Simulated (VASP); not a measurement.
VASP ran on this input.

**INCAR**
```
SYSTEM = GaN
PREC = Accurate
ENCUT = 520
EDIFF = 1E-6
NELM = 100
ALGO = Normal
LREAL = .FALSE.
LASPH = .TRUE.
ISMEAR = 0
SIGMA = 1.5
GGA = PE
LMAXMIX = 4
LWAVE = .FALSE.
LCHARG = .FALSE.
ISIF = 2
```

KPOINTS:
```
Automatic mesh
0
Gamma
6 6 3
0 0 0
```

File POSCAR:
```
GaN
1
    1.6269000000    -2.8178730000     0.0000000000
    1.6269000000     2.8178730000     0.0000000000
    0.0000000000     0.0000000000     5.2938000000
Ga N
2 2
Direct
  0.6666670000   0.3333330000   0.5000000000
  0.3333330000   0.6666670000   0.0000000000
  0.6666670000   0.3333330000   0.8770000000
  0.3333330000   0.6666670000   0.3770000000
```

POTCAR, in this order: Ga_d N (PBE.64 set). Program: vasp_std.

Output of the run:

### standard output
```
 POSCAR found type information on POSCAR GaN
 POSCAR found :  2 types and       4 ions
 Reading from existing POTCAR
 Reading from existing POTCAR
 LDA part: xc-table for (Slater+PW92), standard interpolation
 POSCAR, INCAR and KPOINTS ok, starting setup
 WAVECAR not read
 entering main loop
       N       E                     dE             d eps       ncg     rms          rms(c)
DAV:   1     0.285527719021E+03    0.28553E+03   -0.18689E+04   624   0.301E+03
DAV:   2     0.803704604175E+01   -0.27749E+03   -0.26850E+03   694   0.542E+02
DAV:   3    -0.267917347682E+02   -0.34829E+02   -0.34457E+02   730   0.156E+02
DAV:   4    -0.281236524755E+02   -0.13319E+01   -0.13288E+01   824   0.331E+01
DAV:   5    -0.281465245579E+02   -0.22872E-01   -0.22860E-01   726   0.396E+00    0.106E+01
DAV:   6    -0.242399025066E+02    0.39066E+01   -0.15483E+01  1092   0.551E+01    0.313E+00
DAV:   7    -0.243497232484E+02   -0.10982E+00   -0.15725E+00   660   0.109E+01    0.264E+00
DAV:   8    -0.243507708139E+02   -0.10476E-02   -0.30204E-01  1106   0.760E+00    0.920E-01
DAV:   9    -0.243272624047E+02    0.23508E-01   -0.11598E-01  1084   0.547E+00    0.368E-01
DAV:  10    -0.243283431144E+02   -0.10807E-02   -0.58451E-03   734   0.831E-01    0.129E-01
DAV:  11    -0.243281652598E+02    0.17785E-03   -0.21301E-03   928   0.813E-01    0.459E-02
DAV:  12    -0.243281877350E+02   -0.22475E-04   -0.22739E-04   682   0.112E-01    0.375E-02
DAV:  13    -0.243281880937E+02   -0.35872E-06   -0.66304E-05   872   0.131E-01    0.154E-02
DAV:  14    -0.243281861439E+02    0.19498E-05   -0.93801E-06   740   0.270E-02    0.144E-02
DAV:  15    -0.243281857107E+02    0.43323E-06   -0.12638E-06   426   0.981E-03
   1 F= -.24328186E+02 E0= -.24255477E+02  d E =-.145417E+00
```

File OUTCAR:
```
------------------------ aborting loop because EDIFF is reached ----------------------------------------
  FORCE on cell =-STRESS in cart. coord.  units (eV):
  Direction    XX          YY          ZZ          XY          YZ          ZX
  --------------------------------------------------------------------------------------
  Total       -1.3493754     -1.3493750     -1.1876577      0.0000000      0.0000000      0.0000000
  in kB      -44.5413703    -44.5413558    -39.2032514      0.0000000      0.0000000      0.0000000
  external PRESSURE =     -42.7619925 kB  Pullay stress =       0.0000000 kB
  volume of cell :       48.54
      direct lattice vectors                 reciprocal lattice vectors
     1.626900000 -2.817873000  0.000000000     0.307332965 -0.177438799  0.000000000
     1.626900000  2.817873000  0.000000000     0.307332965  0.177438799  0.000000000
     0.000000000  0.000000000  5.293800000     0.000000000  0.000000000  0.188900223
  FREE ENERGIE OF THE ION-ELECTRON SYSTEM (eV)
  ---------------------------------------------------
  free  energy   TOTEN  =       -24.3281857107 eV

  energy  without entropy=      -24.1827684994  energy(sigma->0) =      -24.25547711
```
(Selected blocks of OUTCAR.)

Question: The run ends quietly. Is anything wrong with it?

Answer: The cause: SIGMA is far too large. The run ends without an error. Against the sound run, the energy per atom (σ→0) increases by 0.010 eV/atom; the pressure increases by 0.70 GPa; electrons are smeared into the conduction band, so that the occupations look like a metal's, where the sound run has a gap of 1.51 eV. The bands themselves hardly move. To mend it, set SIGMA = 0.05.

The mended run (PBE GGA, plane waves, VASP's PBE PAW potentials (set 64)) converges, and its OSZICAR ends with
```
   1 F= -.24297097E+02 E0= -.24297097E+02  d E =-.203818E-13
```

The compound is GaN in the wurtzite structure. The cell was not relaxed at this level.
